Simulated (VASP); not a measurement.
Consider the following.

```
CELL_PARAMETERS angstrom
      1.50641    -2.60917     0.00000
      1.50641     2.60917     0.00000
      0.00000     0.00000     3.28746
ATOMIC_POSITIONS crystal
  Al 0.00000 0.00000 0.00000
  B  0.33333 0.66667 0.50000
  B  0.66667 0.33333 0.50000
```

Calculation: PBEsol GGA, VASP's PBE PAW potentials (set 64) (plane waves; VASP 6.6.1). Numerical set-up: 600 eV cut-off, 12×12×10 Γ-centred mesh, first-order Methfessel-Paxton smearing of 0.10 eV, potentials Al B.

Give the stress tensor in GPa (positive for a compressed cell).

```
-2.95   0.00   0.00
 0.00  -2.95   0.00
 0.00   0.00  -3.50
```
The pressure is its mean diagonal, -3.13 GPa.

The compound is AlB2 in the AlB2 type structure. This cell was strained or had an atom moved on purpose. The electron count is odd and the run is not spin-polarised, which forces a metal.
